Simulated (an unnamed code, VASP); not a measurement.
**Cross-check of TiSeS (1T TiSSe monolayer) between VASP and the unnamed code**

Wanted: the spread between two codes on one cell, functional and k mesh. Of the first pair: The structure shown is the end of the unnamed-code relaxation below.

Calculated with the unnamed code; plane waves, with VASP 6.6.1 beside it; PBE.

## Step 1: Set-up

The cell holds 3 atoms: 1 Ti, 1 S and 1 Se. Cell: a = 3.471 Å, b = 3.471 Å, c = 16.140 Å, α = 90.0°, β = 90.0°, γ = 120.0°. As first built, before any earlier steps moved the atoms or strained the cell (in the runner's words): own sheet built from covalent radii; start for a relaxation. Vacuum lies along c.

## Step 2: unnamed code: relaxation, PBE

The unnamed code runs on its default PAW (the set named soft_2) files.

This run makes the geometry at which the two programs are then compared.

Input file input.yaml:

```yaml
crystal:
  lattice:
    - [3.458287327, 0.0, 0.0]
    - [-1.7291436635, 2.9949646787, 0.0]
    - [0.0, 0.0, 16.14]
  atoms:
    - { symbol: Ti, position: [0.0, 0.0, 0.5060024291] }
    - { symbol: S, position: [0.3333333333, 0.6666666667, 0.5897471121] }
    - { symbol: Se, position: [0.6666666667, 0.3333333333, 0.4042504588] }
kpoints:
  mp_grid: { grid: [8, 8, 1] }
scf:
  occupations: { method: fermi_dirac, width: 0.05 }
  max_iter: 100
hamiltonian:
  xc: pbe
relax:
  adjacent_minimum: "off"
  f_tol: 0.01
  max_steps: 60
  cell: { fix: [c, alpha, beta] }
```

Command:

```bash
$ dft run input.yaml --threads 4 --pin off --max-ram 10240MiB --backend cpu --events-out ev --progress --plain --runs-dir out
```

Numbers of over 12 decimals in the logs are rounded to 6 here.

What it wrote:

```text
Engine: dft, aarch64-unknown-linux-gnu
Pseudopotentials: kind: paw
Pseudopotential: Ti, paw, valence charge 12, recommended cutoff 420 eV (normal), Ti.paw
Pseudopotential: S, paw, valence charge 6, recommended cutoff 420 eV (normal), S.paw
Pseudopotential: Se, paw, valence charge 16, recommended cutoff 420 eV (normal), Se.paw
Functional definition: PBE
  parameter kappa = 0.804
  parameter beta = 0.066725
  exchange = pbe_x(kappa = kappa, mu = beta*pi^2/3)
  correlation = pbe_c(beta = beta)
Crystal: 3 atoms, lattice volume = 167.169 Å³
Basis set: ecut = 420 eV, 3239 PW (Γ), exchange–correlation on 48×48×216 points (8 copies of the dense FFT grid, shifted against one another)
Bands: 21, of which v1, the nominal top of the filled ones, is band 17 counted from 1 (16 counted from 0)
Symmetry: 6 space group operations
Space group: P3m1 (ITA 156), of the structure as read, at distance tolerance 5.5e-5 Å
k-points: 10 of 64 (time reversal used)
Non-local potential: Ti, projectors of the file, l = 0: 3, l = 1: 2, l = 2: 3, l = 3: 1
Non-local potential: S, projectors of the file, l = 0: 2, l = 1: 2, l = 2: 2
Non-local potential: Se, projectors of the file, l = 0: 2, l = 1: 2, l = 2: 3, l = 3: 1
PAW form: soft (Blöchl's): semilocal exchange-correlation on the pseudo side does not see the compensation charge
PAW one-centre angular grid: Ti, 590 points (default); XC on 64 Gauss nodes
PAW one-centre angular grid: S, 110 points (default); XC on 64 Gauss nodes
PAW one-centre angular grid: Se, 590 points (default); XC on 64 Gauss nodes
Initial density: superposition of atomic densities (neutral atoms: chi_scale 0, normalization atom), corrected by the library's trained network
Initial wavefunctions: pseudopotential atomic-orbital guess
Functional: x = pbe(κ = 0.804, μ = 0.219515), c = pbe(β = 0.066725)
SCF iter   1: F=—  HF=-8874.470623 eV  |F-HF|=—  |Δ(HF+E_count)|=         —  Δρ=1.88e-3  dr2=4.32e-2  ethr=1.77e-3  ⟨swp⟩=7.7  Hψ=1099  notcnv=0
preconditioner: auto → LDOS  [insulator: Δε(μ)=0.401 eV  Ē_g=6.853 eV  σ=0.050 eV  W_gap=0.58  n_scr=10 (ndim 8)  ℏωp=11.5 eV  f_vac=0.607  D(μ)=0.86/eV (n_scr^D=4)  ε∞_Penn≈3.8  β→1.0]
SCF iter   2: F=—  HF=-8874.495993 eV  |F-HF|=—  |Δ(HF+E_count)|=   2.54e-2  Δρ=5.59e-3  dr2=2.86e-1  ethr=1.27e-4  ⟨swp⟩=2.8  Hψ=400  notcnv=0
SCF iter   3: F=—  HF=-8874.468297 eV  |F-HF|=—  |Δ(HF+E_count)|=   2.77e-2  Δρ=1.44e-3  dr2=8.25e-3  ethr=1.27e-4  ⟨swp⟩=2.6  Hψ=317  notcnv=0
SCF iter   4: F=—  HF=-8874.467314 eV  |F-HF|=—  |Δ(HF+E_count)|=   9.82e-4  Δρ=1.35e-4  dr2=8.42e-5  ethr=2.43e-5  ⟨swp⟩=1.3  Hψ=281  notcnv=0
SCF iter   5: F=—  HF=-8874.467298 eV  |F-HF|=—  |Δ(HF+E_count)|=   1.65e-5  Δρ=3.01e-5  dr2=1.24e-6  ethr=2.48e-7  ⟨swp⟩=2.2  Hψ=296  notcnv=0
SCF iter   6: F=—  HF=-8874.467300 eV  |F-HF|=—  |Δ(HF+E_count)|=   2.01e-6  Δρ=9.70e-6  dr2=1.21e-7  ethr=2.94e-10  ⟨swp⟩=6.0  Hψ=898  notcnv=0
SCF iter   7: F=-8874.467300 eV  HF=-8874.467300 eV  |F-HF|=4.00e-8  |Δ(HF+E_count)|=   2.54e-7  Δρ=2.73e-6  dr2=1.66e-8  ethr=2.94e-10  ⟨swp⟩=5.0  Hψ=733  notcnv=0
SCF 1 converged in 7 iterations: F = -8874.467300 eV  dr2 = 1.66e-8
  greatest PAW one-centre occupation: 1.000 electrons in one spin orbital (limit 2), on the Se atom at site 2 (counted from 0), in its partial waves of l = 2
relax step   1: F+E_penalty+E_count = -8874.46730021 eV  Δ(F+E_penalty+E_count) = +0.000e0 eV  max|allowed force component| = 9.034e-2 eV/Å  Δτ_max = 0.0000 Å  P = +0.009 GPa  Ω = 167.169 Å³  fix = [c, alpha, beta]  reactions: c -0.220 GPa  (7 SCF iters, dr2 threshold 1.00e-7 eV, accepted)
[...]
relax step   2: F+E_penalty+E_count = -8874.46756148 eV  Δ(F+E_penalty+E_count) = -2.613e-4 eV  max|allowed force component| = 1.198e-1 eV/Å  Δτ_max = 0.0243 Å  P = +0.100 GPa  Ω = 169.094 Å³  energy of the carried Pulay correction = -4.698e-5 eV  fix = [c, alpha, beta]  reactions: c +0.272 GPa  (6 SCF iters, dr2 threshold 3.00e-7 eV, accepted)
[...]
relax step   3: F+E_penalty+E_count = -8874.46866198 eV  Δ(F+E_penalty+E_count) = -1.101e-3 eV  max|allowed force component| = 9.331e-3 eV/Å  Δτ_max = 0.0117 Å  P = +0.019 GPa  Ω = 168.370 Å³  energy of the carried Pulay correction = -2.936e-5 eV  fix = [c, alpha, beta]  reactions: c +0.016 GPa  (5 SCF iters, dr2 threshold 3.00e-7 eV, accepted)
[...]
relax step   4: F+E_penalty+E_count = -8874.46868939 eV  Δ(F+E_penalty+E_count) = -2.741e-5 eV  max|allowed force component| = 9.294e-3 eV/Å  Δτ_max = 0.0000 Å  P = +0.019 GPa  Ω = 168.370 Å³  fix = [c, alpha, beta]  reactions: c +0.016 GPa  stress off target by 1.98e-2 GPa on what of the cell is left free  SCF on the basis re-selected at this cell (its energy is not comparable with the rows above)  (7 SCF iters)
basis re-selected at this cell: Δ(F+E_penalty+E_count) = -2.741e-5 eV, ΔP = -0.000 GPa vs the last step (what re-selecting the basis moved, of the pressure what is left beyond the Pulay correction that the steps carried, after the strain that the cell walked since its last selection, with what the two solves' SCF thresholds leave and, on support functions, any second-order correction that the steps lacked; it is no m [...]
SCF converged after 7 iterations
Free energy (F): -8874.468689 eV
Harris-Foulkes:  -8874.468689 eV  (|F-HF|=1.48e-9)
Internal energy: -8874.461813 eV  (E = F + TS)
E sigma→0 (E₀):  -8874.465251 eV
Entropy (-TS):   -0.006876 eV (-2.292 meV/atom)
Fermi energy:    -0.248890 eV
--- Per-component energies (eV) ---
  E_band       = -882.930007
  E_kinetic    = 496.666270
  E_local      = -18002.708101  (includes V_loc(G=0)·N_el)
  E_nonlocal   = -561.111110
  E_hartree    = 8723.618014
  E_xc         = -299.319902
  E_vxc        = -308.193407  (∫ρ·V_xc dr)
  E_paw        = -3557.939146  (= ΣΔE_a)
  E_vpaw       = 45.180669  (= ΣTr[D̂ρ^β])
  E_aug_tail   = -0.000484  (compensation charges beyond the density's cutoff)
  E_ewald      = 4326.332646
  E_smearing   = -0.006876  (= −TS)
  E_closure    = -0.000000  (closes the sum)
  Σ components = -8874.468689   (vs F -8874.468689, Δ=0.00e0)
--- Forces (eV/Å), atoms counted from 1 ---
  atom   1  Ti    -0.00000000    -0.00000000     0.00800931
  atom   2  S     -0.00000000    -0.00000000     0.00128372
  atom   3  Se     0.00000000     0.00000000    -0.00929421
  max |Σ_I F_I| component: 1.18e-6 eV/Å
--- Stress (GPa, compression-positive) ---
        0.019753      -0.000000       0.000000
        0.000000       0.019753      -0.000000
        0.000000      -0.000000       0.016239
  P = ⅓ Tr σ = 0.0186 GPa (0.186 kbar)
--- Relaxed structure (3 steps of the walk, 3 accepted, 1 SCFs on fresh bases) ---
  F+E_penalty+E_count = -8874.46868939 eV   max|allowed force component| = 9.294e-3 eV/Å   (the final SCF, on the basis selected at the relaxed cell)
  cell:  # Å, volume = 168.3697 Å³
    - [3.470682, 9.174259571388844e-19, 0]
    - [-1.735341, 3.005699, 0]
    - [0, 0, 16.14]
  atoms:
    - { symbol: Ti, position: [0, 0, 0.505926] }
    - { symbol: S, position: [0.333333, 0.666667, 0.589041] }
    - { symbol: Se, position: [0.666667, 0.333333, 0.405032] }
```

Run time: 3.3 s. Hardware: 4 threads of Arm Neoverse V2, shared host; peak memory 0.43 GiB.

The column dr2 measures how far the density is from self-consistency, as an energy; F and HF (Harris–Foulkes) agree once it is small.

## Step 3: VASP: single point, PBE, cell relaxed in part, pair 1

The same cell, functional, mesh and smearing now go to VASP, with its own data sets.

Lines of VASP's logs that name or quote its potential files are left out.

Input file INCAR:

```
SYSTEM = TiSeS
PREC = Accurate
ENCUT = 500
EDIFF = 1E-06
NELM = 120
ISMEAR = -1
SIGMA = 0.05
LREAL = .FALSE.
ALGO = Normal
GGA = PE
NBANDS = 18
LASPH = .TRUE.
LORBIT = 11
LWAVE = .FALSE.
LCHARG = .FALSE.
ISIF = 2
GGA_COMPAT = .FALSE.
```

Input file POSCAR:

```
TiSeS
1.0
    3.4706824846      0.0000000000      0.0000000000
   -1.7353412423      3.0056992001      0.0000000000
    0.0000000000      0.0000000000     16.1400000000
Ti S Se
1 1 1
Direct
    0.0000000000      0.0000000000      0.5059263598
    0.3333333333      0.6666666667      0.5890414710
    0.6666666667      0.3333333333      0.4050321691
```

Input file KPOINTS:

```
Automatic mesh
0
Gamma
8 8 1
0 0 0
```

Potentials, in the order of the species: Ti_sv, S and Se (PBE family, release 64).

Command:

```bash
$ mpirun -np 1 vasp_std
```

What it wrote:

```text
[banner, memory and clock lines left out]
running    1 mpi-ranks, on    1 nodes
 distrk:  each k-point on    1 cores,    1 groups
 distr:  one band on    1 cores,    1 groups

 POSCAR found type information on POSCAR TiS Se
 POSCAR found :  3 types and       3 ions
 LDA part: xc-table for (Slater+PW92), standard interpolation
 POSCAR, INCAR and KPOINTS ok, starting setup
 FFT: planning ... GRIDC
 FFT: planning ... GRID_SOFT
 FFT: planning ... GRID
 WAVECAR not read
 entering main loop
       N       E                     dE             d eps       ncg     rms          rms(c)
DAV:   1     0.170955966513E+03    0.17096E+03   -0.11452E+04   424   0.109E+03
DAV:   2     0.123021076097E+01   -0.16973E+03   -0.16447E+03   470   0.263E+02
DAV:   3    -0.212109501333E+02   -0.22441E+02   -0.21892E+02   580   0.895E+01
DAV:   4    -0.225065305944E+02   -0.12956E+01   -0.12935E+01   506   0.204E+01
DAV:   5    -0.225932364863E+02   -0.86706E-01   -0.86693E-01   552   0.412E+00    0.133E+01
DAV:   6    -0.205100716169E+02    0.20832E+01   -0.34592E+01   438   0.455E+01    0.117E+01
DAV:   7    -0.195343632245E+02    0.97571E+00   -0.23651E+01   466   0.342E+01    0.593E+00
DAV:   8    -0.191802070420E+02    0.35416E+00   -0.42973E+00   388   0.161E+01    0.255E+00
DAV:   9    -0.191130769320E+02    0.67130E-01   -0.34288E-01   404   0.464E+00    0.869E-01
DAV:  10    -0.191063202647E+02    0.67567E-02   -0.31157E-02   452   0.123E+00    0.466E-01
DAV:  11    -0.191055739164E+02    0.74635E-03   -0.34117E-03   440   0.417E-01    0.294E-01
DAV:  12    -0.191040177090E+02    0.15562E-02   -0.70853E-03   474   0.601E-01    0.548E-02
DAV:  13    -0.191038028624E+02    0.21485E-03   -0.45094E-04   458   0.154E-01    0.477E-02
DAV:  14    -0.191037708259E+02    0.32037E-04   -0.50940E-04   538   0.129E-01    0.319E-02
DAV:  15    -0.191037819366E+02   -0.11111E-04   -0.88295E-05   388   0.703E-02    0.154E-02
DAV:  16    -0.191038229426E+02   -0.41006E-04   -0.47558E-05   398   0.287E-02    0.123E-02
DAV:  17    -0.191038689512E+02   -0.46009E-04   -0.78476E-06   434   0.183E-02    0.496E-03
DAV:  18    -0.191039507460E+02   -0.81795E-04   -0.66223E-06   418   0.124E-02    0.528E-03
DAV:  19    -0.191040053766E+02   -0.54631E-04   -0.28355E-06   374   0.608E-03    0.212E-03
DAV:  20    -0.191040291241E+02   -0.23747E-04   -0.10743E-06   356   0.360E-03    0.183E-03
DAV:  21    -0.191040336792E+02   -0.45551E-05   -0.25319E-07   314   0.196E-03    0.697E-04
DAV:  22    -0.191040359564E+02   -0.22773E-05   -0.13244E-07   314   0.126E-03    0.438E-04
DAV:  23    -0.191040361338E+02   -0.17738E-06   -0.13426E-08   236   0.649E-04
   1 F= -.19104036E+02 E0= -.19100599E+02  d E =-.687493E-02
```

From OUTCAR (step 3):

```text
ion  position               nearest neighbor table
   1  0.000  0.000  0.506-   2 2.41   2 2.41   2 2.41   3 2.58   3 2.58   3 2.58
   2  0.333  0.667  0.589-   1 2.41   1 2.41   1 2.41
   3  0.667  0.333  0.405-   1 2.58   1 2.58   1 2.58

  LATTYP: Found a hexagonal cell.
 ALAT       =     3.4706824846
 C/A-ratio  =     4.6503821861

 Subroutine GETGRP returns: Found  6 space group operations
 (whereof  6 operations were pure point group operations)

The static configuration has the point symmetry C_3v.

 Found     10 irreducible k-points:

   k-points           NKPTS =     10   k-points in BZ     NKDIM =     10   number of bands    NBANDS=     18

   dimension x,y,z NGX =    28 NGY =   28 NGZ =  120
   dimension x,y,z NGXF=    56 NGYF=   56 NGZF=  240

   ENCUT  =  500.0 eV  36.75 Ry    6.06 a.u.   6.33  6.33 29.43*2*pi/ulx,y,z

   NELECT =      24.0000    total number of electrons

 k-points in reciprocal lattice and weights: Automatic mesh
   0.00000000  0.00000000  0.00000000       0.016
   0.12500000 -0.00000000  0.00000000       0.094
   0.25000000 -0.00000000  0.00000000       0.094
   0.37500000  0.00000000  0.00000000       0.094
   0.50000000 -0.00000000  0.00000000       0.047
   0.12500000  0.12500000  0.00000000       0.094
   0.25000000  0.12500000  0.00000000       0.188
   0.37500000  0.12500000  0.00000000       0.188
   0.25000000  0.25000000  0.00000000       0.094
   0.37500000  0.25000000  0.00000000       0.094

 average (electrostatic) potential at core
       1 -83.4092       2 -92.9537       3 -59.5025

 E-fermi :  -1.5932

 k-point     1 :       0.0000    0.0000    0.0000
  band No.  band energies     occupation
    ...
      6     -14.2195      2.00000
      7      -6.2202      2.00000
      8      -4.2929      2.00000
      9      -4.2929      2.00000
     10      -3.1565      2.00000
     11      -1.2560      0.00235
     12      -1.2560      0.00235
     13      -1.1779      0.00049
     14      -1.1779      0.00049
     15      -0.6094      0.00000
    ...

 k-point     2 :       0.1250   -0.0000    0.0000
  band No.  band energies     occupation
    ...
      8      -4.7903      2.00000
      9      -4.2529      2.00000
     10      -2.8699      2.00000
     11      -2.5621      2.00000
     12      -1.9879      1.99926
     13      -1.0324      0.00003
     14      -0.5053      0.00000
     15      -0.2590      0.00000
     16       1.3072      0.00000
     17       1.7715      0.00000
    ...

 k-point     3 :       0.2500   -0.0000    0.0000
  band No.  band energies     occupation
    ...
      8      -5.4153      2.00000
      9      -4.3585      2.00000
     10      -4.2113      2.00000
     11      -2.7690      2.00000
     12      -2.5259      2.00000
     13      -1.2716      0.00321
     14      -0.1787      0.00000
     15      -0.0610      0.00000
     16       1.1345      0.00000
     17       1.6665      0.00000
    ...

  Total        0.0194349      0.0194349      0.0353724      0.0000000      0.0000000      0.0000000
  in kB        0.1849389      0.1849389      0.3365980      0.0000000      0.0000000      0.0000000
  external PRESSURE =       0.2354919 kB  Pullay stress =       0.0000000 kB

  energy-cutoff  :      500.00
  volume of cell :      168.37
      direct lattice vectors                 reciprocal lattice vectors
     3.470682485  0.000000000  0.000000000     0.288127769  0.166350645  0.000000000
    -1.735341242  3.005699200  0.000000000     0.000000000  0.332701290  0.000000000
     0.000000000  0.000000000 16.140000000     0.000000000  0.000000000  0.061957869

 POSITION                                       TOTAL-FORCE (eV/Angst)
 -----------------------------------------------------------------------------------
      0.00000      0.00000      8.16565        -0.000000     -0.000000      0.012106
     -0.00000      2.00380      9.50713         0.000000      0.000000      0.011567
      1.73534      1.00190      6.53722        -0.000000     -0.000000     -0.023673
 -----------------------------------------------------------------------------------
    total drift:                                0.000000     -0.000000      0.000037

  FREE ENERGIE OF THE ION-ELECTRON SYSTEM (eV)
  ---------------------------------------------------
  free  energy   TOTEN  =       -19.1040361338 eV

  energy  without entropy=      -19.0971612080  energy(sigma->0) =      -19.10059867

 total charge
# of ion       s       p       d       tot
------------------------------------------
    1        2.184   6.174   1.810  10.168
    2        1.351   2.391   0.000   3.742
    3        1.476   2.336   0.032   3.845
--------------------------------------------------
tot          5.012  10.900   1.842  17.754

[... 3 further parts left out ...]
```

## Step 4: Differences

Known differences besides the potentials themselves: the data sets hold 34 valence electrons in the unnamed code (on its default PAW (the set named soft_2) files) and 24 in VASP; the cutoff is 420 eV in the unnamed code and 500 eV in VASP; the unnamed code's pressure holds a Pulay correction, VASP's none. Total energies have different zeros and are not compared.

Compared:

```csv
quantity,unnamed code,VASP,difference
pressure (GPa),0.02,0.02,0.00
```

The largest component of a force difference here is 14 meV/Å. Where the cell holds vacuum, a pressure given here is an average over it and none of the material.

## Step 5: unnamed code: relaxation, PBE

The two programs are compared at the cell with which this relaxation starts, whose forces are those of its first step.

The structure compared here is the start of the unnamed-code relaxation; VASP solves that cell, so the two are compared at the walk's first step.

Input file input.yaml:

```yaml
crystal:
  lattice:
    - [3.7387, 0.0, 0.0]
    - [-1.86935, 3.237809, 0.0]
    - [0.0, 0.0, 16.14]
  atoms:
    - { symbol: Ti, position: [0.0, 0.0, 0.505167] }
    - { symbol: S, position: [0.33333333, 0.66666667, 0.59463374] }
    - { symbol: Se, position: [0.66666667, 0.33333333, 0.40019926] }
kpoints:
  mp_grid: { grid: [5, 5, 1] }
scf:
  occupations: { method: fermi_dirac, width: 0.05 }
  max_iter: 100
hamiltonian:
  xc: pbe
relax:
  adjacent_minimum: "off"
  f_tol: 0.05
  max_steps: 40
  cell: { fix: [c, alpha, beta] }
```

Command:

```bash
$ dft run input.yaml --threads 4 --pin off --max-ram 10240MiB --backend cpu --events-out ev --progress --plain --runs-dir out
```

What it wrote:

```text
[...]
Crystal: 3 atoms, lattice volume = 195.378 Å³
Basis set: ecut = 420 eV, 3845 PW (Γ), exchange–correlation on 50×50×216 points (8 copies of the dense FFT grid, shifted against one another)
Bands: 21, of which v1, the nominal top of the filled ones, is band 17 counted from 1 (16 counted from 0)
Symmetry: 6 space group operations
[...]
k-points: 5 of 25 (time reversal used)
[...]
-0.000000       0.000000       0.002726
  P = ⅓ Tr σ = 0.0036 GPa (0.036 kbar)
--- Relaxed structure (6 steps of the walk, 6 accepted, 1 SCFs on fresh bases) ---
[...]
cell:  # Å, volume = 167.1692 Å³
    - [3.458287, 0.0, 0]
    - [-1.729144, 2.994965, 0]
    - [0, 0, 16.14]
  atoms:
    - { symbol: Ti, position: [4.623513377546398e-19, 0, 0.506002] }
    - { symbol: S, position: [0.333333, 0.666667, 0.589747] }
    - { symbol: Se, position: [0.666667, 0.333333, 0.404250] }
[key lines of the parts left out:]
SCF converged after 7 iterations
Free energy (F): -8874.430313 eV
Fermi energy:    -0.183009 eV
```

It took 4.5 s on 4 threads of Arm Neoverse V2, shared host; peak memory 0.45 GiB.

(Continued in part 2 of 2.)

[Lines on the potential files, build, host, timing and source positions are cut from VASP's logs without a mark.]

[Logs are printed without paths, hosts, clocks, repeated set-up lines and the standing remarks that a program may print on its own settings, such as how far it seeks lower states.]

[Hosts, paths, dates, database ids (printed as entryN), source tags and the programs' standing remarks are cut or masked in the printed files.]

[VASP runs that did not converge can be left out without a line of their own.]
